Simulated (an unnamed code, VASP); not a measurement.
# GaSn: VASP beside the unnamed code

Aim: how closely do two programs agree when they are given the same cell, functional and k mesh? The cell is generated by rule, not measured, and may not be a known phase. The cell is taken from a series of runs on this material, whose earlier steps may have relaxed, scaled, displaced or heated it; both programs get it as it stands.

Calculated with the unnamed code; plane waves, with VASP 6.6.1 beside it; PBEsol.

The structure was built from a prototype and need not be the compound's stable phase.

## (1) The structure

The structure is cubic, space group Fm-3m (No. 225). Conventional cell: a = 5.778 Å, b = 5.778 Å, c = 5.778 Å, α = 90.00°, β = 90.00°, γ = 90.00°. Sn has 6 Ga at 2.89 Å nearest. Ga has 6 Sn at 2.89 Å nearest. Farther neighbours are not listed.

Structure file:

```cif
data_structure
_symmetry_space_group_name_H-M 'P 1'
_symmetry_Int_Tables_number 1
_cell_length_a 4.0858
_cell_length_b 4.0858
_cell_length_c 4.0858
_cell_angle_alpha 60.000
_cell_angle_beta 60.000
_cell_angle_gamma 60.000
_cell_volume 48.23
loop_
_atom_site_label
_atom_site_type_symbol
_atom_site_fract_x
_atom_site_fract_y
_atom_site_fract_z
_atom_site_occupancy
Sn1 Sn 0.50000 0.50000 0.50000 1
Ga2 Ga 0.00000 0.00000 0.00000 1
```

## (2) the unnamed code: zone-centre phonons, PBEsol

The unnamed code runs on its default PAW (the set named soft_2) files.

Second derivatives magnify differences that forces hide, and they need a tight electronic threshold.

File input.yaml:

```yaml
crystal:
  lattice:
    - [0.0, 2.8890729455, 2.8890729455]
    - [2.8890729455, 0.0, 2.8890729455]
    - [2.8890729455, 2.8890729455, 0.0]
  atoms:
    - { symbol: Sn, position: [0.5, 0.5, 0.5] }
    - { symbol: Ga, position: [0.0, 0.0, 0.0] }
kpoints:
  mp_grid: { grid: [12, 12, 12] }
hamiltonian:
  xc: pbesol
scf:
  occupations: { method: methfessel_paxton, width: 0.15 }
output:
  eigenvalues: true
phonons:
  method: dfpt
  qmesh: [4, 4, 4]
  temperatures: { t_max: 1000, t_step: 50 }
  qpath:
    path:
      - [[0.0, 0.0, 0.0], [0.5, 0.0, 0.5], [0.625, 0.25, 0.625]]
      - [[0.375, 0.375, 0.75], [0.0, 0.0, 0.0], [0.5, 0.5, 0.5], [0.5, 0.25, 0.75], [0.5, 0.0, 0.5]]
    npoints: 10
```

Run with:

```bash
$ dft run input.yaml --threads 4 --pin off --max-ram 8192MiB --backend cpu --events-out ev --progress --plain --runs-dir out
```

Numbers of over 12 decimals in the logs are rounded to 6 here.

What it wrote:

```text
Engine: dft, aarch64-unknown-linux-gnu
Pseudopotentials: kind: paw
Pseudopotential: Sn, paw, valence charge 14, recommended cutoff 420 eV (normal), Sn.paw
Pseudopotential: Ga, paw, valence charge 13, recommended cutoff 420 eV (normal), Ga.paw
Functional definition: PBEsol
  exchange = pbesol_x
  correlation = pbesol_c
Crystal: 2 atoms, lattice volume = 48.229 Å³
Basis set: ecut = 420 eV, 941 PW (Γ), exchange–correlation on 60×60×60 points (8 copies of the dense FFT grid, shifted against one another)
Bands: 18, of which v1, the nominal top of the filled ones, is band 14 counted from 1 (13 counted from 0)
Symmetry: 48 space group operations
k-points: 72 of 1728
Non-local potential: Sn, projectors of the file, l = 0: 2, l = 1: 2, l = 2: 2, l = 3: 2
Non-local potential: Ga, projectors of the file, l = 0: 2, l = 1: 2, l = 2: 3, l = 3: 1
PAW form: soft (Blöchl's): semilocal exchange-correlation on the pseudo side does not see the compensation charge
PAW frozen core: Sn, regenerated for the run's functional, and the local potential with it (the file was generated under x = pbe(κ = 0.804, μ = 0.219515), c = pbe(β = 0.066725))
PAW frozen core: Ga, regenerated for the run's functional, and the local potential with it (the file was generated under x = pbe(κ = 0.804, μ = 0.219515), c = pbe(β = 0.066725))
PAW one-centre angular grid: Sn, 590 points (default); XC on 64 Gauss nodes
PAW one-centre angular grid: Ga, 590 points (default); XC on 64 Gauss nodes
Initial density: superposition of atomic densities (neutral atoms: chi_scale 0, normalization atom), corrected by the library's trained network
Initial wavefunctions: pseudopotential atomic-orbital guess
Functional: x = pbesol(κ = 0.804, μ = 0.123457), c = pbesol(β = 0.046)
SCF iter   1: F=—  HF=-9692.839960 eV  |F-HF|=—  |Δ(HF+E_count)|=         —  Δρ=2.34e-3  dr2=2.26e-3  ethr=1.77e-3  ⟨swp⟩=5.2  Hψ=6046  notcnv=0
preconditioner: auto → Kerker (q_TF=auto, 2.477 Å⁻¹)  [metal: Δε(μ)=0.044 eV  Ē_g=18.998 eV  σ=0.150 eV  W_gap=0.25  n_scr=14 (ndim 8)  ℏωp=27.8 eV  f_vac=0.000  D(μ)=0.99/eV (n_scr^D=8)]
SCF iter   2: F=—  HF=-9692.837843 eV  |F-HF|=—  |Δ(HF+E_count)|=   2.12e-3  S|Δr|=    0.00e0  Δρ=1.39e-3  dr2=9.97e-4  ethr=8.37e-6  ⟨swp⟩=2.0  Hψ=2261  notcnv=0
SCF iter   3: F=—  HF=-9692.837611 eV  |F-HF|=—  |Δ(HF+E_count)|=   2.32e-4  S|Δr|=    0.00e0  Δρ=4.82e-4  dr2=1.13e-4  ethr=3.69e-6  ⟨swp⟩=2.0  Hψ=2229  notcnv=0
SCF iter   4: F=—  HF=-9692.837551 eV  |F-HF|=—  |Δ(HF+E_count)|=   6.06e-5  S|Δr|=    0.00e0  Δρ=2.43e-4  dr2=3.71e-5  ethr=4.19e-7  ⟨swp⟩=2.2  Hψ=1809  notcnv=0
SCF iter   5: F=—  HF=-9692.837545 eV  |F-HF|=—  |Δ(HF+E_count)|=   5.69e-6  S|Δr|=    0.00e0  Δρ=1.50e-4  dr2=1.13e-5  ethr=1.38e-7  ⟨swp⟩=2.0  Hψ=1989  notcnv=0
SCF iter   6: F=—  HF=-9692.837547 eV  |F-HF|=—  |Δ(HF+E_count)|=   2.35e-6  S|Δr|=    0.00e0  Δρ=5.06e-5  dr2=7.57e-7  ethr=4.17e-8  ⟨swp⟩=2.0  Hψ=2231  notcnv=0
SCF iter   7: F=—  HF=-9692.837544 eV  |F-HF|=—  |Δ(HF+E_count)|=   3.21e-6  S|Δr|=    0.00e0  Δρ=7.11e-6  dr2=2.97e-8  ethr=2.80e-9  ⟨swp⟩=2.0  Hψ=2221  notcnv=0
SCF iter   8: F=—  HF=-9692.837544 eV  |F-HF|=—  |Δ(HF+E_count)|=   4.35e-9  S|Δr|=    0.00e0  Δρ=4.13e-6  dr2=5.97e-9  ethr=1.10e-10  ⟨swp⟩=2.0  Hψ=1430  notcnv=0
SCF iter   9: F=—  HF=-9692.837544 eV  |F-HF|=—  |Δ(HF+E_count)|=   3.19e-9  S|Δr|=    0.00e0  Δρ=6.85e-7  dr2=1.54e-10  ethr=2.21e-11  ⟨swp⟩=2.0  Hψ=2219  notcnv=0
SCF iter  10: F=-9692.837544 eV  HF=-9692.837544 eV  |F-HF|=0.00e0  |Δ(HF+E_count)|=  1.06e-10  S|Δr|=    0.00e0  Δρ=3.25e-8  dr2=2.77e-13  ethr=1.00e-12  ⟨swp⟩=5.8  Hψ=6674  notcnv=0
SCF 1 converged in 10 iterations: F = -9692.837544 eV  dr2 = 2.77e-13
  greatest PAW one-centre occupation: 0.994 electrons in one spin orbital (limit 2), on the Ga atom at site 1 (counted from 0), in its partial waves of l = 2
phonons: the bands overlap, so this run is a metal and interpolates without the dipole-dipole term. If the crystal is really an insulator or semiconductor, its LO-TO splitting is missing
NSCF: frozen V_eff on 72 k-points
NSCF: frozen V_eff on 163 k-points
DFPT response loops at q = (0, 0, 0) (fractional): preconditioner auto → Kerker (q_TF=auto, 2.477 Å⁻¹) (partly filled bands, converged f_vac=0.000); β = 1.00, the filter's whole step (`scf.mixing.beta` (0.50) is not read by the response loops under this deck's `scf.mixing.preconditioner`; to damp them name `kerker` or `kerker_dos`, under which they read `scf.mixing.beta`, and type it under 1.00, their step now; both keys bind the ground state too); Broyden in place of MSR1
NSCF: frozen V_eff on 1872 k-points
DFPT response loops at q = (0, 0, 0.25) (fractional): mixed as the last ones told, above
NSCF: frozen V_eff on 952 k-points
DFPT response loops at q = (0, 0, -0.5) (fractional): mixed as the last ones told, above
NSCF: frozen V_eff on 1020 k-points
DFPT response loops at q = (0, 0.25, 0.25) (fractional): mixed as the last ones told, above
NSCF: frozen V_eff on 3456 k-points
DFPT response loops at q = (0, 0.25, -0.5) (fractional): mixed as the last ones told, above
NSCF: frozen V_eff on 1872 k-points
DFPT response loops at q = (0, 0.25, -0.25) (fractional): mixed as the last ones told, above
NSCF: frozen V_eff on 560 k-points
DFPT response loops at q = (0, -0.5, -0.5) (fractional): mixed as the last ones told, above
NSCF: frozen V_eff on 1020 k-points
DFPT response loops at q = (0.25, -0.5, -0.25) (fractional): mixed as the last ones told, above
SCF converged after 10 iterations
Stability not checked: this state was not tested for a lower state beside it, because cold or Methfessel-Paxton smearing, or corrected tetrahedra, fill the levels in a way that the test cannot read (fill_not_monotonic; see scf.lower_state_search)
Free energy (F): -9692.837544 eV
Harris-Foulkes:  -9692.837544 eV  (|F-HF|=0.00e0)
Internal energy: -9692.837663 eV  (E = F + TS)
E sigma→0 (E₀):  -9692.837574 eV
Entropy (-TS):   0.000119 eV (0.060 meV/atom)
Fermi energy:    9.352876 eV
--- Per-component energies (eV) ---
  E_band       = -138.228279
  E_kinetic    = 301.514013
  E_local      = -2782.112892  (includes V_loc(G=0)·N_el)
  E_nonlocal   = 392.736426
  E_hartree    = 1432.422260
  E_xc         = -447.832794
  E_vxc        = -154.920380  (∫ρ·V_xc dr)
  E_paw        = -6011.230491  (= ΣΔE_a)
  E_vpaw       = -760.289858  (= ΣTr[D̂ρ^β])
  E_aug_tail   = -0.000141  (compensation charges beyond the density's cutoff)
  E_ewald      = -2579.481862
  E_core_change = 1.147818  (= ΣΔE_core)
  E_smearing   = 0.000119  (= −TS)
  E_closure    = -0.000000  (closes the sum)
  Σ components = -9692.837544   (vs F -9692.837544, Δ=0.00e0)
--- Band table (eV; the first three rows and the last of 72) ---
  k-point 0: bands = [... 10 lower, -1.4002, 10.6210, 10.6210, 10.6210, 10.7368, 16.2317, 16.2317, 16.2317]
  k-point 1: bands = [... 10 lower, -1.3063, 9.1945, 10.6160, 10.6160, 11.8647, 15.7772, 15.7772, 15.9383]
  k-point 2: bands = [... 10 lower, -1.0247, 7.6097, 10.6200, 10.6200, 12.5040, 14.7913, 14.7913, 15.2893]
  k-point 71: bands = [... 10 lower, 2.9246, 3.8547, 5.9978, 5.9978, 12.8621, 13.2579, 16.5851, 16.5851]
--- Phonons (Γ-DFPT): 2 representative perturbations + reference (Σ response iterations 7) ---
  ASR residual: 4.632e-5 → 0.000e0 eV/Å²; symmetrization residual: 1.404e-5 eV/Å²
  ASR residual per site (eV/Å²): 4.63e-5 1.40e-5
  Γ frequencies (cm⁻¹): 0.00 0.00 0.00 130.03 130.03 130.03
--- Phonons (arbitrary-q DFPT): 8 irreducible q on the 4×4×4 mesh ---
  q = [0.0000, 0.0000, 0.0000] (star 1, of the zone-centre solve; hermiticity 1.03e-5, symmetrization 2.20e-11): -0.00 0.00 0.00 130.03 130.03 130.03
  q = [0.0000, 0.0000, 0.2500] (star 8, 2 solved perturbations on 936 of 1728 k-point pairs; hermiticity 2.55e-6, symmetrization 4.18e-12): 47.28 47.28 59.90 108.11 114.92 114.92
  q = [0.0000, 0.0000, -0.5000] (star 4, 2 solved perturbations on 476 of 1728 k-point pairs; hermiticity 4.86e-13, symmetrization 3.44e-11): 58.81 58.81 78.89 92.91 92.91 107.17
  q = [0.0000, 0.2500, 0.2500] (star 6, 4 solved perturbations in 1608 linear systems a pass and spin channel, the states on 510 of 1728 k-point pairs; hermiticity 6.12e-6, symmetrization 1.51e-12): 10.89 10.89 27.29 110.98 134.57 134.57
  q = [0.0000, 0.2500, -0.5000] (star 24, 4 solved perturbations in 5328 linear systems a pass and spin channel, the states on 1728 of 1728 k-point pairs; hermiticity 2.29e-6, symmetrization 3.69e-12): 38.96 47.29 51.99 120.89 124.31 131.16
  q = [0.0000, 0.2500, -0.2500] (star 12, 4 solved perturbations in 2892 linear systems a pass and spin channel, the states on 936 of 1728 k-point pairs; hermiticity 5.12e-6, symmetrization 1.88e-12): -5.16 65.99 70.34 101.42 102.31 139.35
  q = [0.0000, -0.5000, -0.5000] (star 3, 4 solved perturbations in 886 linear systems a pass and spin channel, the states on 280 of 1728 k-point pairs; hermiticity 6.27e-6, symmetrization 1.46e-12): -11.44 -11.44 27.39 142.43 142.43 155.69
  q = [0.2500, -0.5000, -0.2500] (star 6, 4 solved perturbations in 1544 linear systems a pass and spin channel, the states on 510 of 1728 k-point pairs; hermiticity 2.98e-6, symmetrization 1.90e-12): 15.24 15.24 77.81 104.40 145.91 145.91
  sum rule: each row above includes the acoustic sum rule's correction from the zone centre's row sums; it moved no ω² by more than (0.33 cm⁻¹)²
  mesh force constants: q→R imaginary residual 9.84e-18; ASR residual 4.632e-5 → 0.000e0 eV/Å²; symmetrization residual 1.776e-15 eV/Å²
  interpolated dispersion: 62 rows × 6 modes
  density of states and harmonic sums: on the 20×20×20 q-mesh, interpolated from the force constants of a 4×4×4 supercell (no non-analytic term)
  largest difference from the sums on the solved wave vectors: F 2.76e-2 eV, S 3.51e-5 and C_V 7.50e-6 eV/K
  zero-point energy: 0.030544 eV/cell   skipped modes (ω ≤ 0): 73, of them read as no rigid motion or as one in doubt: 70 (2.408e-1 modes/cell left out, lowest -27.01 cm⁻¹)   left out of the sums: 4.02e-2 of the cell's modes: C_V's classical limit lies that fraction below 3 k_B per atom; for a crystal, a wire or a layer, F and S can be off by more, and a phonons.interpolated_qmesh denser along its periods is the remedy for the sampling
```

The job ended after 4.9 min (4 threads of Arm Neoverse V2, shared host; peak memory 3.5 GiB).

In the SCF lines HF is the Harris–Foulkes energy and dr2 the Hartree energy of the density residual, in eV; the loop may stop once dr2 is under the threshold and the program's other checks hold. Hψ counts applications of the Hamiltonian.

[end of part 1 of 2]

[Lines on the potential files, build, host, timing and source positions are cut from VASP's logs without a mark.]

[Logs are printed without paths, hosts, clocks, repeated set-up lines and the standing remarks that a program may print on its own settings, such as how far it seeks lower states.]

[Hosts, paths, dates, database ids (printed as entryN), source tags and the programs' standing remarks are cut or masked in the printed files.]

[VASP runs that did not converge can be left out without a line of their own.]
